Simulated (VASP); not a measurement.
VASP runs on Rb$_{2}$Te (space group Fm-3m) share one base input (LDA (Ceperley-Alder, Perdew-Zunger), plane waves, VASP's LDA PAW potentials (set 64)) and change the settings named in each case.

**INCAR**
```
SYSTEM = Rb2Te
PREC = Accurate
ENCUT = 300
EDIFF = 1E-6
NELM = 100
ALGO = Normal
LREAL = .FALSE.
LASPH = .TRUE.
ISMEAR = -1
SIGMA = 0.02
LMAXMIX = 4
LWAVE = .FALSE.
LCHARG = .FALSE.
ISIF = 2
```

**POSCAR**
```
Rb2Te
1
    0.0000000000     4.2811050000     4.2811050000
    4.2811050000     0.0000000000     4.2811050000
    4.2811050000     4.2811050000     0.0000000000
Rb Te
2 1
Direct
  0.2500000000   0.2500000000   0.2500000000
  0.7500000000   0.7500000000   0.7500000000
  0.0000000000   0.0000000000   0.0000000000
```

File KPOINTS:
```
kpoints
0
Gamma
 6 6 6
```

POTCAR, in this order: Rb_sv Te (LDA.64 set). Program: vasp_std.

```json
[
 {"change": "base run", "E(σ→0) (eV/atom)": "-2.9721", "pressure (GPa)": "-1.27", "gap on the mesh (eV)": "1.66"},
 {"change": "GGA = PS, POTCAR Rb_sv Te (PBE.64 set)", "E(σ→0) (eV/atom)": "-2.8359", "pressure (GPa)": "-0.54", "gap on the mesh (eV)": "1.83"},
 {"change": "GGA_COMPAT = .FALSE., LNONCOLLINEAR = .TRUE., LSORBIT = .TRUE., MAGMOM = 0.0 0.0 0.0 0.0 0.0 0.0 0.0 0.0 0.0, program vasp_ncl", "E(σ→0) (eV/atom)": "-3.0247", "pressure (GPa)": "-1.26", "gap on the mesh (eV)": "1.48"},
 {"change": "KPOINTS 2×2×2 Γ-centred mesh", "E(σ→0) (eV/atom)": "-2.9346", "pressure (GPa)": "-1.16", "gap on the mesh (eV)": "1.61"}
]
```
 Energies of different potentials or functionals have different zeros.  Unless said otherwise, spin-orbit coupling is left out, though it shifts the bands of the heavy elements here. At 300 eV the pressure can carry a Pulay error.

Left out are runs that ran out of time, are held back, or changed the cell or the kind of run, fixed moments of cells without a moment, rows past the twelfth, gaps on odd meshes, pressures of charged cells and columns that move by less than the noise.

The structure comes from a computed database's Rb2Te entry (Fm-3m); how it stands against other phases isn't given here. The cell was not relaxed at this level.
